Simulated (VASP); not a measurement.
# C₂HSeF: training a force field on the fly

C₂HSeF, molecule in box, 5 atoms in the cell. PBE, machine-learned force field trained on the fly; PAW potentials F, C, Se, H (PBE set).

## Input

INCAR.step1:
```
SYSTEM = HC2SeF
PREC = Normal
ENCUT = 400
EDIFF = 1E-5
LREAL = .FALSE.
ALGO = Fast
NELMIN = 4
NELM = 100
ISYM = 0
ISMEAR = 0
SIGMA = 0.05
LWAVE = .FALSE.
LCHARG = .FALSE.
IBRION = 0
ISIF = 2
TEBEG = 300
POTIM = 0.7
RANDOM_SEED = 743391 0 0
MDALGO = 1
ANDERSEN_PROB = 0.1
NSW = 160
ML_LMLFF = .TRUE.
ML_MODE = train
ML_CTIFOR = 1E-6
ML_WTSIF = 1E-10
ML_NMDINT = 1
ML_ICRITERIA = 0
```

INCAR.step2:
```
SYSTEM = HC2SeF
PREC = Normal
ENCUT = 400
EDIFF = 1E-5
LREAL = .FALSE.
ALGO = Fast
NELMIN = 4
NELM = 100
ISYM = 0
ISMEAR = 0
SIGMA = 0.05
LWAVE = .FALSE.
LCHARG = .FALSE.
IBRION = 0
ISIF = 2
TEBEG = 180
POTIM = 0.7
RANDOM_SEED = 173442 0 0
MDALGO = 3
LANGEVIN_GAMMA = 10 10 10 10
NSW = 2500
TEEND = 375
ML_LMLFF = .TRUE.
ML_MODE = train
ML_CTIFOR = 0.02
ML_WTSIF = 1E-10
ML_NMDINT = 2
```

INCAR.step3:
```
SYSTEM = HC2SeF
PREC = Normal
ENCUT = 400
EDIFF = 1E-5
LREAL = .FALSE.
ALGO = Fast
NELMIN = 4
NELM = 100
ISYM = 0
ISMEAR = 0
SIGMA = 0.05
LWAVE = .FALSE.
LCHARG = .FALSE.
ML_LMLFF = .TRUE.
ML_MODE = refit
```

INCAR.step4:
```
SYSTEM = HC2SeF
PREC = Normal
ENCUT = 400
ISYM = 0
ISMEAR = 0
SIGMA = 0.05
LWAVE = .FALSE.
LCHARG = .FALSE.
ML_LMLFF = .TRUE.
ML_MODE = run
NWRITE = 2
IBRION = -1
NSW = 0
```

INCAR.step5:
```
SYSTEM = HC2SeF
PREC = Normal
ENCUT = 400
EDIFF = 1E-5
LREAL = .FALSE.
ALGO = Fast
NELMIN = 4
NELM = 100
ISYM = 0
ISMEAR = 0
SIGMA = 0.05
LWAVE = .FALSE.
LCHARG = .FALSE.
```

INCAR.step6:
```
SYSTEM = HC2SeF
PREC = Normal
ENCUT = 400
ISYM = 0
ISMEAR = 0
SIGMA = 0.05
LWAVE = .FALSE.
LCHARG = .FALSE.
ML_LMLFF = .TRUE.
ML_MODE = run
NWRITE = 0
IBRION = 2
NSW = 300
EDIFFG = -2E-4
ISIF = 2
```

INCAR.step9, as INCAR.step6 but for:
```
- IBRION = 2
- NSW = 300
- EDIFFG = -2E-4
- ISIF = 2
+ IBRION = 5
+ NFREE = 2
+ POTIM = 0.01
+ NSW = 1
```

KPOINTS:
```
k-points
0
Gamma
  1 1 1
```

POSCAR.step1:
```
HC2SeF
1.0
    8.5000000000      0.0000000000      0.0000000000
    0.0000000000      9.0000000000      0.0000000000
    0.0000000000      0.0000000000      8.5000000000
F C Se H
1 2 1 1
Direct
    0.4494823600      0.3506055600      0.6428588200
    0.4648470600      0.4574166700      0.5419764700
    0.5459764800      0.5702388900      0.5021411700
    0.3602000000      0.5279722300      0.3571411800
    0.6398000000      0.6493944400      0.5121176500
```

Commands (each step's output is kept before the next begins):
```
cat potpaw_PBE.64/F/POTCAR potpaw_PBE.64/C/POTCAR potpaw_PBE.64/Se/POTCAR potpaw_PBE.64/H/POTCAR > POTCAR
cp INCAR.step1 INCAR
cp POSCAR.step1 POSCAR
mpirun -np 4 vasp_gam > vasp.out
cp ML_ABN ../ML_AB
cp CONTCAR POSCAR
cp ../ML_AB ML_AB
cp INCAR.step2 INCAR
mpirun -np 4 vasp_gam > vasp.out
cp ML_ABN ../ML_AB
cp CONTCAR POSCAR
cp ../ML_AB ML_AB
cp INCAR.step3 INCAR
mpirun -np 4 vasp_gam > vasp.out
cp ML_FFN ../ML_FF
cp ../ML_FF ML_FF
rm ML_AB
cp INCAR.step4 INCAR
mpirun -np 4 vasp_gam > vasp.out
cp INCAR.step5 INCAR
mpirun -np 4 vasp_gam > vasp.out
cp INCAR.step6 INCAR
mpirun -np 4 vasp_gam > vasp.out
cp CONTCAR ../POSCAR.min
cp CONTCAR POSCAR
cp INCAR.step5 INCAR
mpirun -np 4 vasp_gam > vasp.out
cp INCAR.step4 INCAR
mpirun -np 4 vasp_gam > vasp.out
cp INCAR.step9 INCAR
mpirun -np 4 vasp_gam > vasp.out
# HESSEMAT: energy, positions and Cartesian Hessian from this step
cp HESSEMAT ../HESSEMAT
```

## Result

- Force error of the fit (eV/Å): 0.046
- Energy error of the fit (eV/atom): 0.0016
- DFT steps: 436

The training runs are MD at 180 to 375 K, 1.9 ps in all.

Between the relaxed minimum and a frame of the training run, the force field gives 0.409 eV and DFT 0.214 eV.

So the force field is off by 0.19 eV there.

ML_LOGFILE.step1:
```
# STATUS This line describes the overall status of each step.
# STATUS
# STATUS nstep ..... MD time step or input structure counter
# STATUS state ..... One-word description of step action
# STATUS             - "accurate"  (1) : Errors are low, force field is used
# STATUS             - "threshold" (2) : Errors exceeded threshold, structure is sampled from ab initio
# STATUS             - "learning"  (3) : Stored configurations are used for training force field
# STATUS             - "critical"  (4) : Errors are high, ab initio sampling and learning is enforced
# STATUS             - "predict"   (5) : Force field is used in prediction mode only, no error checking
# STATUS             - "predfast"  (6) : Prediction mode only, no error checking, no error estimates
# STATUS             - "interval"  (7) : Errors exceeded threshold, but too close to last sampling (ML_NMDINT)
# STATUS is ........ Integer representation of above one-word description (integer in parenthesis)
# STATUS doabin .... Perform ab initio calculation (T/F)
# STATUS iff ....... Force field available (T/F, False after startup hints to possible convergence problems)
[... 34 lines left out ...]
BEEF                  157   9.06030199E-06   9.62045720E-03   4.84582565E-03   1.00000000E-06   1.00536039E-01   5.90402972E-02
BEEF                  158   8.22870803E-06   9.22757771E-03   4.40738777E-03   1.00000000E-06   9.71081772E-02   5.69944389E-02
BEEF                  159   7.75164039E-06   8.85884606E-03   4.08354929E-03   1.00000000E-06   9.53104200E-02   5.57800729E-02
BEEF                  160   7.62276122E-06   8.51187352E-03   3.93704576E-03   1.00000000E-06   9.43560481E-02   5.52217002E-02
ERR                   157   1.00010581E-04   1.71376077E-02   2.89584538E+00
ERR                   158   9.77553901E-05   1.68129108E-02   2.91040448E+00
ERR                   159   9.90581157E-05   1.65435690E-02   2.93745965E+00
ERR                   160   9.36569812E-05   1.63842107E-02   2.94107665E+00
```

ML_LOGFILE.step2:
```
# STATUS This line describes the overall status of each step.
# STATUS
# STATUS nstep ..... MD time step or input structure counter
# STATUS state ..... One-word description of step action
# STATUS             - "accurate"  (1) : Errors are low, force field is used
# STATUS             - "threshold" (2) : Errors exceeded threshold, structure is sampled from ab initio
# STATUS             - "learning"  (3) : Stored configurations are used for training force field
# STATUS             - "critical"  (4) : Errors are high, ab initio sampling and learning is enforced
# STATUS             - "predict"   (5) : Force field is used in prediction mode only, no error checking
# STATUS             - "predfast"  (6) : Prediction mode only, no error checking, no error estimates
# STATUS             - "interval"  (7) : Errors exceeded threshold, but too close to last sampling (ML_NMDINT)
# STATUS is ........ Integer representation of above one-word description (integer in parenthesis)
# STATUS doabin .... Perform ab initio calculation (T/F)
# STATUS iff ....... Force field available (T/F, False after startup hints to possible convergence problems)
[... 34 lines left out ...]
BEEF                 2497   1.53677720E-05   9.08397880E-03   4.28756259E-03   5.22720356E-03   7.31826519E-02   3.98915474E-02
BEEF                 2498   1.56730740E-05   9.74198841E-03   4.42503687E-03   5.22720356E-03   7.17167664E-02   3.97221953E-02
BEEF                 2499   1.05402446E-05   7.07002717E-03   3.27025649E-03   5.43603856E-03   6.68507361E-02   3.74925368E-02
BEEF                 2500   1.23270103E-05   8.46926013E-03   3.83656738E-03   5.43603856E-03   6.78073452E-02   3.82966305E-02
ERR                  2455   1.12888132E-04   1.20255550E-02   2.86577740E+00
ERR                  2465   1.12477931E-04   1.20251529E-02   2.86724648E+00
ERR                  2489   1.15581692E-04   1.20691650E-02   2.88118738E+00
ERR                  2499   1.16849788E-04   1.22285433E-02   2.88210452E+00
```

ML_LOGFILE.step3:
```
# STATUS This line describes the overall status of each step.
# STATUS
# STATUS nstep ..... MD time step or input structure counter
# STATUS state ..... One-word description of step action
# STATUS             - "accurate"  (1) : Errors are low, force field is used
# STATUS             - "threshold" (2) : Errors exceeded threshold, structure is sampled from ab initio
# STATUS             - "learning"  (3) : Stored configurations are used for training force field
# STATUS             - "critical"  (4) : Errors are high, ab initio sampling and learning is enforced
# STATUS             - "predict"   (5) : Force field is used in prediction mode only, no error checking
# STATUS             - "predfast"  (6) : Prediction mode only, no error checking, no error estimates
# STATUS             - "interval"  (7) : Errors exceeded threshold, but too close to last sampling (ML_NMDINT)
# STATUS is ........ Integer representation of above one-word description (integer in parenthesis)
# STATUS doabin .... Perform ab initio calculation (T/F)
# STATUS iff ....... Force field available (T/F, False after startup hints to possible convergence problems)
[... 20 lines left out ...]
# BEEF bee_ave_stress ... Bayesian error estimate of stresses (average) (kB)
# BEEF              nstep       bee_energy    bee_max_force    bee_ave_force        threshold   bee_max_stress   bee_ave_stress
# BEEF                  2                3                4                5                6                7                8
# SPRSC This line shows the results of sparsification regarding the number
# SPRSC of reference structures and local reference configurations.
# SPRSC
STATUS                  0  learning  3      T      F         0         0
STATUS                  1  accurate  1      F      T         1         1
SPRSC                   0       435       435 F        103       103 C        234       234 Se       103       103 H        115       115
ERR                     0   1.55783609E-03   4.63641589E-02   9.01543376E-01
```

Limits: the nuclei move classically; the refit leaves out ML_WTSIF, which the training sets, so it also fits the stress of the vacuum and its force errors grow; set it there too.

VASP 6.6.1 took 436 s on 4 cores (AMD EPYC 9R45 (Zen 5)), a shared host.
